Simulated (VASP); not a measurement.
```yaml
crystal:
  lattice:
    - [0.00000, 2.08790, 2.08790]
    - [2.08790, 0.00000, 2.08790]
    - [2.08790, 2.08790, 0.00000]
  atoms:
    - { symbol: Ta, position: [0.00000, 0.00000, 0.00000] }
```

Calculation: PBEsol GGA, VASP's PBE PAW potentials (set 64) (plane waves; VASP). Numerical set-up: 400 eV cut-off, 17×17×17 Γ-centred mesh, tetrahedra with Blöchl corrections, potentials Ta_pv.

Unless said otherwise, spin-orbit coupling is left out, though it shifts the bands of the heavy elements here.

Question: Tabulate the total density of states (states/eV per cell) against energy (eV; zero at the valence-band maximum or, without a gap, the Fermi level).

Answer: 
(E (eV), DOS (states/eV)): (-9.98, 0.00); (-9.86, 0.00); (-9.62, 0.00); (-9.50, 0.00); (-9.26, 0.00); (-9.14, 0.00); (-8.90, 0.00); (-8.78, 0.00); (-8.66, 0.00); (-8.42, 0.00); (-8.30, 0.00); (-8.06, 0.02); (-7.94, 0.03); (-7.82, 0.04); (-7.58, 0.05); (-7.46, 0.06); (-7.22, 0.07); (-7.10, 0.08); (-6.86, 0.09); (-6.74, 0.09); (-6.62, 0.10); (-6.38, 0.11); (-6.26, 0.12); (-6.02, 0.14); (-5.90, 0.15); (-5.78, 0.16); (-5.54, 0.18); (-5.42, 0.19); (-5.18, 0.23); (-5.06, 0.26); (-4.82, 0.35); (-4.70, 0.46); (-4.58, 0.51); (-4.34, 0.77); (-4.22, 0.78); (-3.98, 0.80); (-3.86, 0.80); (-3.74, 0.80); (-3.50, 0.80); (-3.38, 0.86); (-3.14, 0.93); (-3.02, 0.95); (-2.78, 1.00); (-2.66, 0.92); (-2.54, 0.72); (-2.30, 0.61); (-2.18, 0.74); (-1.94, 1.24); (-1.82, 1.05); (-1.70, 0.91); (-1.46, 0.79); (-1.34, 0.87); (-1.10, 1.08); (-0.98, 1.19); (-0.74, 1.32); (-0.62, 1.26); (-0.50, 1.29); (-0.26, 1.55); (-0.14, 1.41); (0.10, 1.13); (0.22, 1.10); (0.34, 1.14); (0.58, 1.08); (0.70, 1.24); (0.94, 1.22); (1.06, 0.97); (1.30, 0.79); (1.42, 0.76); (1.54, 0.76); (1.78, 0.80); (1.90, 0.72); (2.14, 0.88); (2.26, 1.09); (2.38, 1.28); (2.62, 0.92); (2.74, 0.85); (2.98, 0.73); (3.10, 0.69); (3.34, 0.60); (3.46, 0.62)
Within 2 eV below the Fermi level the largest weight inside VASP's projection spheres is Ta d.

This is face-centred cubic Ta, not the stable body-centred cubic phase of the bulk metal. The structure comes from a measured Ta entry (Fm-3m) of the Crystallography Open Database, whose conditions weren't checked. It was relaxed first.
